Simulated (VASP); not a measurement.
A 62-atom supercell of NaCl (rock salt) holds Na vacancy with a neighbouring Cl vacancy in charge state +0. It is relaxed twice, with the total moment held at 0 and at 2 μB. Level of theory: PBE GGA, VASP's PBE PAW potentials (set 64) (plane waves; VASP). Numerical set-up: PREC = Normal, LREAL = Auto, ISYM = 0, EDIFF = 1E-5, 400 eV cut-off, 1×1×1 Γ-centred mesh, Gaussian smearing of 0.050 eV, potentials Na_pv Cl.

The supercell is sampled at Γ alone, which is coarse: total energies, pressure and levels can be off, energies of defects by several tenths of an eV.

Problem. Which spin state lies lower, and by how much?

Solution. The state with 0 μB lies lower, by 4.40 eV.

The cell is a supercell with a defect, built from NaCl (rock salt).
